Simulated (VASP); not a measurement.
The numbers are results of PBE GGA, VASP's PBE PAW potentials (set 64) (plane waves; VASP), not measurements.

The input files of a VASP run:

POSCAR:
```
Cd2Hg6Te8
9.3925470
  0.0000317976   0.7070750081   0.7071385555
  0.7071703531   0.0000000000   0.7071703531
  0.7071385555   0.7070750081   0.0000317976
Hg Te Cd
6 8 2
Cart
  0.7071703531   0.0000273703   0.7071703531
  1.0607126392   0.3535492596   0.7072132436
  0.3535851766   0.0000273703   0.3535851766
  0.7071274626   0.3535492596   0.3536280670
  0.7072132436   0.3535492596   1.0607126392
  0.3536280670   0.3535492596   0.7071274626
  0.1767925883   0.1766860694   0.1767925883
  0.5301263894   0.5305797602   0.1770439637
  0.5303777648   0.1766860694   0.5303777648
  0.8837115659   0.5305797602   0.5306291403
  0.1770439637   0.5305797602   0.5301263894
  0.5303777648   0.8832163135   0.5303777648
  0.5306291403   0.5305797602   0.8837115659
  0.8839629414   0.8832163135   0.8839629414
  1.0607555297   0.7071872476   1.0607555297
  0.7071703531   0.7071872476   0.7071703531
```

KPOINTS:
```
Automatic mesh
0
Gamma
2 2 2
0 0 0
```

### INCAR
```
ALGO = Normal
EDIFF = 1E-6
ENCUT = 400
GGA = PE
ISMEAR = 0
LASPH = .True.
LCHARG = .False.
LMAXMIX = 6
LREAL = Auto
LWAVE = .True.
NELM = 100
PREC = Accurate
SIGMA = 0.05
SYSTEM = Cd2Hg6Te8
```

POTCAR, in this order: Hg Te Cd (PBE.64 set). Program: vasp_std.

Output of the run:

**OSZICAR**
```
       N       E                     dE             d eps       ncg     rms          rms(c)
DAV:   1     0.864140850525E+03    0.86414E+03   -0.54202E+04   860   0.117E+03
DAV:   2     0.235824257380E+02   -0.84056E+03   -0.81189E+03   962   0.301E+02
DAV:   3    -0.315739452229E+02   -0.55156E+02   -0.54436E+02  1016   0.748E+01
DAV:   4    -0.326417172015E+02   -0.10678E+01   -0.10634E+01   984   0.938E+00
DAV:   5    -0.326590955143E+02   -0.17378E-01   -0.17369E-01   950   0.131E+00    0.177E+01
DAV:   6    -0.309462125388E+02    0.17129E+01   -0.44329E+00   940   0.116E+01    0.141E+01
DAV:   7    -0.309225277883E+02    0.23685E-01   -0.17932E+00   872   0.369E+00    0.530E+00
DAV:   8    -0.309102101569E+02    0.12318E-01   -0.18274E-01   908   0.224E+00    0.182E+00
DAV:   9    -0.309120726737E+02   -0.18625E-02   -0.19230E-02   892   0.739E-01    0.599E-01
DAV:  10    -0.309117273986E+02    0.34528E-03   -0.32809E-03   932   0.266E-01    0.160E-01
DAV:  11    -0.309118581045E+02   -0.13071E-03   -0.15046E-03   928   0.156E-01    0.720E-02
DAV:  12    -0.309118633743E+02   -0.52698E-05   -0.18347E-04   896   0.639E-02    0.479E-02
DAV:  13    -0.309118784507E+02   -0.15076E-04   -0.25045E-05   884   0.161E-02    0.166E-02
DAV:  14    -0.309118907602E+02   -0.12310E-04   -0.20342E-05   884   0.143E-02    0.642E-03
DAV:  15    -0.309118917865E+02   -0.10262E-05   -0.26834E-07   572   0.189E-03    0.316E-03
DAV:  16    -0.309118918371E+02   -0.50562E-07   -0.61473E-07   540   0.218E-03
   1 F= -.30911892E+02 E0= -.30907085E+02  d E =-.961394E-02
```

File OUTCAR:
```
------------------------ aborting loop because EDIFF is reached ----------------------------------------
  FORCE on cell =-STRESS in cart. coord.  units (eV):
  Direction    XX          YY          ZZ          XY          YZ          ZX
  --------------------------------------------------------------------------------------
  Total        1.2889847      1.2894785      1.2889847      0.0000000      0.0000000      0.0044620
  in kB        3.5245501      3.5259004      3.5245501      0.0000000      0.0000000      0.0122007
  external PRESSURE =       3.5250002 kB  Pullay stress =       0.0000000 kB
  volume of cell :      585.94
      direct lattice vectors                 reciprocal lattice vectors
     0.000298660  6.641235246  6.641832118    -0.075283819  0.075287199  0.075283819
     6.642130779  0.000000000  6.642130779     0.075277048 -0.075287199  0.075277048
     6.641832118  6.641235246  0.000298660     0.075283819  0.075287199 -0.075283819
  FREE ENERGIE OF THE ION-ELECTRON SYSTEM (eV)
  ---------------------------------------------------
  free  energy   TOTEN  =       -30.9118918371 eV

  energy  without entropy=      -30.9022779004  energy(sigma->0) =      -30.90708487
```
(Selected blocks of OUTCAR.)

**OUTCAR**
```
 val. band max:        2.1662747477   @ k =   0.0000   0.0000   0.0000

 cond. band min:       2.9143209187   @ k =   0.0000   0.0000   0.0000


 Fermi energy:         2.1778689621

 k-point     1 :       0.0000    0.0000    0.0000
  band No.  band energies     occupation
      1      -9.1218      2.00000
      2      -8.6909      2.00000
      3      -8.6854      2.00000
      4      -8.6565      2.00000
      5      -8.6539      2.00000
      6      -8.5218      2.00000
      7      -8.5208      2.00000
      8      -8.5204      2.00000
      9      -6.1434      2.00000
     10      -6.0605      2.00000
     11      -6.0365      2.00000
     12      -6.0339      2.00000
     13      -6.0293      2.00000
     14      -6.0152      2.00000
     15      -5.9991      2.00000
     16      -5.9945      2.00000
     17      -5.9785      2.00000
     18      -5.8734      2.00000
     19      -4.6452      2.00000
     20      -4.6280      2.00000
     21      -4.6231      2.00000
     22      -4.5666      2.00000
     23      -4.5513      2.00000
     24      -4.5254      2.00000
     25      -4.5059      2.00000
     26      -4.4907      2.00000
     27      -4.4673      2.00000
     28      -4.4568      2.00000
     29      -4.4367      2.00000
     30      -4.4329      2.00000
     31      -4.3991      2.00000
     32      -4.3834      2.00000
     33      -4.2619      2.00000
     34      -4.2604      2.00000
     35      -4.2547      2.00000
     36      -4.2469      2.00000
     37      -4.2448      2.00000
     38      -4.2400      2.00000
     39      -4.2149      2.00000
     40      -4.2051      2.00000
     41      -4.2037      2.00000
     42      -4.1833      2.00000
     43      -4.1454      2.00000
     44      -4.1300      2.00000
     45      -4.0432      2.00000
     46      -3.9945      2.00000
     47      -3.9271      2.00000
     48      -3.9175      2.00000
     49      -2.8043      2.00000
     50      -2.7728      2.00000
     51      -2.7580      2.00000
...
```

The "val. band max" and "cond. band min" lines don't bound a band gap here: the run is metallic, with partly filled levels at Γ close to the Fermi energy.

Unless said otherwise, spin-orbit coupling is left out, though it shifts the bands of the heavy elements here.
